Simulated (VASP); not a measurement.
Crystal: SnGeTe3.

```
Sn Ge Te
1.0
     3.50000    2.02073    6.80000
    -3.50000    2.02073    6.80000
     0.00000   -4.04145    6.80000
Sn Ge Te
2 2 6
Direct
  0.66700 0.66700 0.66700
  0.33300 0.33300 0.33300
  0.94100 0.94100 0.94100
  0.05900 0.05900 0.05900
  0.54500 0.28100 0.92800
  0.28100 0.92800 0.54500
  0.45500 0.71900 0.07200
  0.71900 0.07200 0.45500
  0.92800 0.54500 0.28100
  0.07200 0.45500 0.71900
```

The cell was built by a generator and needn't be a form met in nature.

* Program: VASP 6.6.1
* Task: relaxation of cell and atoms
* Functional: PBE
* Potentials or basis: VASP PAW PBE potentials, release 64 (Sn_d, Ge_d, Te)
* Cutoff: 520 eV
* k mesh: 3 × 3 × 3
* Occupations: gaussian, width 0.15 eV
* Spin: no spin polarisation

At the start: pressure 12.1 GPa; volume 28.86 Å³/atom.

How do energy, volume and symmetry change on relaxing?

Over 12 steps the energy falls by 313.9 meV/atom and the volume is 34.28 Å³/atom (+18.8 %); space group R-3 (No. 148, to 0.05 Å).

The path:
```tsv
step	energy change (eV)	largest force (eV/Å)	pressure (GPa)	volume (Å³)
1	0.0000	2.3847	12.08	288.56
2	-1.8485	0.8182	-4.19	389.28
3	-2.4244	0.8241	-0.84	349.22
4	-2.4245	0.8448	-0.41	347.93
5	-2.7415	0.7024	-0.52	345.28
6	-3.0470	0.6933	0.25	340.00
7	-3.0504	0.7087	0.36	339.18
8	-3.1176	0.1284	-0.21	342.91
9	-3.1176	0.1318	-0.15	342.94
10	-3.1316	0.0969	-0.01	341.11
11	-3.1335	0.1340	0.28	339.73
12	-3.1394	0.0574	0.09	342.79
```

Final structure:
```
Sn Ge Te
1.0
     3.62797    2.09461    7.51816
    -3.62797    2.09461    7.51816
     0.00000   -4.18922    7.51816
Sn Ge Te
2 2 6
Direct
  0.66479 0.66479 0.66479
  0.33521 0.33521 0.33521
  0.94545 0.94545 0.94545
  0.05455 0.05455 0.05455
  0.56357 0.25276 0.91724
  0.25276 0.91724 0.56357
  0.43643 0.74724 0.08276
  0.74724 0.08276 0.43643
  0.91724 0.56357 0.25276
  0.08276 0.43643 0.74724
```

Caveat: the k mesh is coarse (spacing up to 0.36 Å⁻¹), so the values aren't converged; the volume moved by over 15 % at a fixed basis, so the end points are rough; the relaxation stopped at a loose force limit of 0.08 eV/Å, so its end isn't a converged minimum.

Run time: the PBE cell relaxation behind this (10 atoms in its input) took 7.5 min on one MPI rank of Intel Xeon Platinum 8488C (Sapphire Rapids). Command: `mpirun -np 1 vasp_std > vasp.out`. The host was shared, so the time is rough.
